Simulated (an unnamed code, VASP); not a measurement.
Two plane-wave programs on Pt2Rh

```
Rh Pt
1.0
     5.16882    0.00000    0.00000
     0.00000    5.16882    0.00000
     0.00000    0.00000    3.61472
Rh Pt
2 4
Direct
  0.00000 0.00000 0.00000
  0.50000 0.50000 0.50000
  0.30770 0.30770 0.00000
  0.19230 0.80770 0.50000
  0.69230 0.69230 0.00000
  0.80770 0.19230 0.50000
```

The cell was built by a generator and needn't be a form met in nature.

Alike in both runs: task relaxation of cell and atoms; functional PBEsol; k mesh 4 × 4 × 5; no spin polarisation.

|  | VASP | unnamed code |
| --- | --- | --- |
| version | VASP 6.6.1 | unnamed code |
| potentials or method | VASP PAW PBE potentials, release 64 (Rh_pv, Pt) | PAW plane waves |
| plane-wave cutoff (eV) | 600 | 420 |
| occupations | fermi-dirac, width 0.1 eV | fermi-dirac |
| valence electrons in the cell | 70 | 106 |

|  | VASP | unnamed code | unnamed code less VASP |
| --- | --- | --- | --- |
| gap on the k mesh at the Fermi level, each at its own relaxed structure (eV) | none | none | - |
| relaxed volume (Å³/atom) | 19.66 | 19.67 | +0.013 |
| relaxed cell length with the largest relative difference (Å) | 4.252 | 4.254 | +0.0021 |
| energy change over the relaxation (meV/atom) | -655 | -653 | +2.2 |

A gap of «none» marks a metal or a gap that the smearing closes. The two sets of potentials don't hold the same shells in valence.

Caveats: the volume moved by over 15 %; the PAW data sets were made with another functional, which shifts forces and pressure a little (VASP). Spin-orbit coupling is left out, which matters for the levels of Pt.
